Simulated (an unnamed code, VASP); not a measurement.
# PtS2 in two plane-wave programs, part 2 of 2

Aim: how closely do two programs agree when they are given the same cell, functional and k mesh? The cell is generated by rule, not measured, and may not be a known phase. Of the first pair: The structure shown is the start of the unnamed-code relaxation below; VASP solves that cell, so the two are compared at the walk's first step.

VASP 6.6.1 and the unnamed code.

So far: Starting point; the unnamed code: relaxation, r2SCAN with D3(BJ); VASP: single point, r2SCAN with D3(BJ), start cell, pair 1.

### 3. VASP: single point, r2SCAN with D3(BJ), start cell, pair 1 (continued)

Level of this step: r2SCAN with D3(BJ); plane waves and PAW (S, Pt); invented cell (VASP).

Numbers of over 12 decimals in the logs are rounded to 6 here.

From OUTCAR (step 3):

```text
ion  position               nearest neighbor table
   1  0.333  0.667  0.000-   3 2.41   3 2.41   3 2.41
   2  0.667  0.333  0.488-   3 2.41   3 2.41   3 2.41
   3  0.000  0.000  0.244-   1 2.41   2 2.41   1 2.41   2 2.41   1 2.41   2 2.41

  LATTYP: Found a hexagonal cell.
 ALAT       =     3.5800000000
 C/A-ratio  =     1.4078212291

 Subroutine GETGRP returns: Found 12 space group operations
 (whereof  6 operations were pure point group operations)

The static configuration has the point symmetry C_3v.
 The point group associated with its full space group is D_3d.

 Found     50 irreducible k-points:

   k-points           NKPTS =     50   k-points in BZ     NKDIM =     50   number of bands    NBANDS=     17

   dimension x,y,z NGX =    24 NGY =   24 NGZ =   36
   dimension x,y,z NGXF=    48 NGYF=   48 NGZF=   72

   ENCUT  =  440.0 eV  32.34 Ry    5.69 a.u.   6.12  6.12  8.62*2*pi/ulx,y,z

   NELECT =      22.0000    total number of electrons

 k-points in reciprocal lattice and weights: Automatic mesh
   0.00000000  0.00000000  0.00000000       0.003
   0.12500000  0.00000000  0.00000000       0.016
   0.25000000  0.00000000  0.00000000       0.016
   0.37500000 -0.00000000  0.00000000       0.016
   0.50000000  0.00000000  0.00000000       0.008
   0.12500000  0.12500000  0.00000000       0.016
   0.25000000  0.12500000  0.00000000       0.031
   0.37500000  0.12500000  0.00000000       0.031
   0.25000000  0.25000000  0.00000000       0.016
[...]
0.25000000  0.25000000  0.50000000       0.016
   0.37500000  0.25000000  0.50000000       0.016

 average (electrostatic) potential at core
       1 -88.7285       2 -88.7285       3 -74.0855

 E-fermi :   6.7016

 k-point     1 :       0.0000    0.0000    0.0000
  band No.  band energies     occupation
    ...
      7       2.4016      2.00000
      8       4.1539      2.00000
      9       5.1406      2.00000
     10       5.1406      2.00000
     11       6.3536      2.00000
     12       8.3547      0.00000
     13       8.3547      0.00000
     14      11.3223      0.00000
     15      12.1183      0.00000
     16      14.7477      0.00000
    ...

 k-point     2 :       0.1250    0.0000    0.0000
  band No.  band energies     occupation
    ...
      7       2.2563      2.00000
      8       3.7172      2.00000
      9       4.9527      2.00000
     10       5.1111      2.00000
     11       6.1534      2.00000
     12       7.9980      0.00000
     13       8.3009      0.00000
     14      12.2273      0.00000
     15      12.8179      0.00000
     16      14.4131      0.00000
    ...

 k-point     3 :       0.2500    0.0000    0.0000
  band No.  band energies     occupation
    ...
      7       2.0785      2.00000
      8       3.1380      2.00000
      9       4.5833      2.00000
     10       4.7324      2.00000
     11       5.2951      2.00000
     12       7.9682      0.00000
     13       8.4353      0.00000
     14      12.2796      0.00000
     15      14.0519      0.00000
     16      15.2190      0.00000
    ...

 Edisp (eV)   -0.58827

  Total      -1.18220    -1.18220    -0.75215     0.00000     0.00000     0.00000
  in kB     -33.85890   -33.85890   -21.54202     0.00000     0.00000     0.00000
  external pressure =      -29.75 kB  Pullay stress =        0.00 kB

  energy-cutoff  :      440.00
  volume of cell :       55.94
      direct lattice vectors                 reciprocal lattice vectors
     3.580000000  0.000000000  0.000000000     0.279329609  0.161271022  0.000000000
    -1.790000000  3.100371000  0.000000000     0.000000000  0.322542044  0.000000000
     0.000000000  0.000000000  5.040000000     0.000000000  0.000000000  0.198412698

 POSITION                                       TOTAL-FORCE (eV/Angst)
 -----------------------------------------------------------------------------------
     -0.00000      2.06691      0.00000         0.000000     -0.000000      0.304888
      1.79000      1.03346      2.46000        -0.000000      0.000000     -0.304888
      0.00000      0.00000      1.23000         0.000000     -0.000000     -0.000000
 -----------------------------------------------------------------------------------
    total drift:                                0.000000      0.000000      0.000035

  FREE ENERGIE OF THE ION-ELECTRON SYSTEM (eV)
  ---------------------------------------------------
  free  energy   TOTEN  =       -69.4269397892 eV

  energy  without entropy=      -69.4269397892  energy(sigma->0) =      -69.42693979

 total charge
# of ion       s       p       d       tot
------------------------------------------
    1        1.355   2.282   0.000   3.636
    2        1.355   2.282   0.000   3.636
    3        0.677   0.754   7.940   9.370
--------------------------------------------------
tot          3.387   5.317   7.940  16.643

[... 3 further parts left out ...]
```

The run ends at a pressure of -2.98 GPa, with forces up to 0.30 eV/Å.

### 4. Comparison

Known differences besides the potentials themselves: VASP keeps PBE cores, the unnamed code makes them for the functional; fixed occupations in the unnamed code, narrow Gaussian smearing in VASP; the data sets hold 30 valence electrons in the unnamed code (on its default PAW (the set named soft_2) files) and 22 in VASP; the cutoff is 500 eV in the unnamed code and 440 eV in VASP. Total energies have different zeros and are not compared.

Forces (eV/Å; atoms numbered as in POSCAR):

| atom | unnamed code x, y, z | VASP x, y, z |
| --- | --- | --- |
| S1 | 0.000, 0.000, 0.299 | 0.000, 0.000, 0.305 |
| S2 | 0.000, 0.000, -0.299 | 0.000, 0.000, -0.305 |
| Pt3 | 0.000, 0.000, 0.000 | 0.000, 0.000, 0.000 |

The forces differ by 2.9 meV/Å r.m.s., which is 2.1 % of the r.m.s. force of 0.144 eV/Å (both taken over all components).

### 5. The unnamed code: relaxation, r2SCAN with D3(BJ)

This run makes the geometry at which the two programs are then compared. The cell compared in this pair holds 55.46 Å³, against 55.94 Å³ for the pair before.

The structure compared here is the end of the unnamed-code relaxation.

This is the run of step 2 again, met here at its other cell.

### 6. VASP: single point, r2SCAN with D3(BJ), cell relaxed in part, pair 2

The same cell, functional and mesh now go to VASP, with its own data sets.

Input file INCAR:

```
SYSTEM = PtS2
PREC = Accurate
ENCUT = 550
EDIFF = 1E-06
NELM = 120
ISMEAR = 0
SIGMA = 0.01
LREAL = .FALSE.
ALGO = Normal
METAGGA = R2SCAN
IVDW = 12
VDW_S6 = 1
VDW_S8 = 0.78981345
VDW_A1 = 0.49484001
VDW_A2 = 5.73083694
LASPH = .TRUE.
NBANDS = 17
LORBIT = 11
LWAVE = .FALSE.
LCHARG = .FALSE.
ISIF = 2
GGA_COMPAT = .FALSE.
EFERMI = MIDGAP
LMIXTAU = .TRUE.
KPAR = 2
```

Input file POSCAR:

```
PtS2
1.0
    3.5800000000      0.0000000000      0.0000000000
   -1.7900000000      3.1003709455      0.0000000000
    0.0000000000      0.0000000000      4.9963877198
S Pt
2 1
Direct
    0.3333333333      0.6666666667      0.0025290478
    0.6666666667      0.3333333333      0.4855661903
    0.0000000000      0.0000000000      0.2440476190
```

Input file KPOINTS:

```
Automatic mesh
0
Gamma
8 8 6
0 0 0
```

PAW data sets: S and Pt (PBE family, release 64).

Launch:

```sh
$ mpirun -np 2 vasp_std
```

The program printed:

```text
[banner, memory and clock lines left out]
running    2 mpi-ranks, on    1 nodes
[...]
[... a notice as in an earlier step ...]

 LDA part: xc-table for (None), standard interpolation
 POSCAR, INCAR and KPOINTS ok, starting setup
[...]
entering main loop
       N       E                     dE             d eps       ncg     rms          rms(c)
DAV:   1     0.574315810293E+02    0.57432E+02   -0.11135E+04  1700   0.125E+03
DAV:   2    -0.706133658438E+02   -0.12804E+03   -0.12408E+03  2098   0.235E+02
DAV:   3    -0.758674769056E+02   -0.52541E+01   -0.52230E+01  2217   0.496E+01
DAV:   4    -0.759172122037E+02   -0.49735E-01   -0.49712E-01  2191   0.527E+00
[...]
DAV:  14    -0.688403144743E+02   -0.38707E-04   -0.91228E-05  1813   0.913E-02    0.680E-03
DAV:  15    -0.688403397032E+02   -0.25229E-04   -0.20569E-05  1890   0.465E-02    0.455E-03
DAV:  16    -0.688403393035E+02    0.39975E-06   -0.28138E-06  2030   0.204E-02
   1 F= -.69433868E+02 E0= -.69433868E+02  d E =0.000000E+00
```

OUTCAR, selected parts (step 6):

```text
 Edisp (eV)   -0.59353

  Total      -0.61813    -0.61813    -0.03032    -0.00000     0.00000     0.00000
  in kB     -17.85834   -17.85834    -0.87593    -0.00000     0.00000     0.00000
  external pressure =      -12.20 kB  Pullay stress =        0.00 kB

 POSITION                                       TOTAL-FORCE (eV/Angst)
 -----------------------------------------------------------------------------------
     -0.00000      2.06691      0.01264        -0.000000     -0.000000      0.005911
      1.79000      1.03346      2.42608         0.000000      0.000000     -0.005911
      0.00000      0.00000      1.21936         0.000000      0.000000      0.000000
 -----------------------------------------------------------------------------------
    total drift:                               -0.000000     -0.000000     -0.000004

  FREE ENERGIE OF THE ION-ELECTRON SYSTEM (eV)
  ---------------------------------------------------
  free  energy   TOTEN  =       -69.4338678758 eV

  energy  without entropy=      -69.4338678758  energy(sigma->0) =      -69.43386788

[... 1 part as in an earlier step ...]

[... 2 further parts left out ...]
[key lines of the parts left out:]
E-fermi :   6.8461
```

The run ends at a pressure of -1.22 GPa, with forces up to 0.0059 eV/Å.

### 7. Side by side

What differs besides the data sets and the points named for the pairs above, as far as they apply: the data sets hold 30 valence electrons in the unnamed code (on its default PAW (the set named soft_2) files) and 22 in VASP; the cutoff is 500 eV in the unnamed code and 550 eV in VASP; the unnamed code's pressure holds a Pulay correction, VASP's none. Total energies have different zeros and are not compared.

Compared:

| quantity | unnamed code | VASP | difference |
| --- | --- | --- | --- |
| pressure (GPa) | -1.15 | -1.22 | +0.07 |
| gap on the k mesh (eV) | 0.747 | 0.736 | +0.011 |

The largest component of a force difference here is 6 meV/Å. A gap on the mesh is an upper bound, since the band edges may lie between its points; neither run holds spin-orbit coupling, which can move the band edges of a compound of Pt.

### 8. Outcome

```
r.m.s. force difference (single point, r2SCAN with D3(BJ), start cell, pair 1)                   : 2.9 meV/Å
difference in gap on the k mesh (single point, r2SCAN with D3(BJ), cell relaxed in part, pair 2) : 0.011 eV
```

**Reading.** The r.m.s. force difference is 2.9 meV/Å (single point, r2SCAN with D3(BJ), start cell, pair 1), within the 12 meV/Å picked in this series as the mark of a large difference. The data sets hold unlike numbers of valence electrons (30 in the unnamed code and 22 in VASP), so part of the differences may come from the potentials. Such differences can come from data sets, numerical settings and the points named under the comparisons, not from the functional's error against experiment.

[Lines on the potential files, build, host, timing and source positions are cut from VASP's logs without a mark.]

[Logs are printed without paths, hosts, clocks, repeated set-up lines and the standing remarks that a program may print on its own settings, such as how far it seeks lower states.]

[Hosts, paths, dates, database ids (printed as entryN), source tags and the programs' standing remarks are cut or masked in the printed files.]

[VASP runs that did not converge can be left out without a line of their own.]
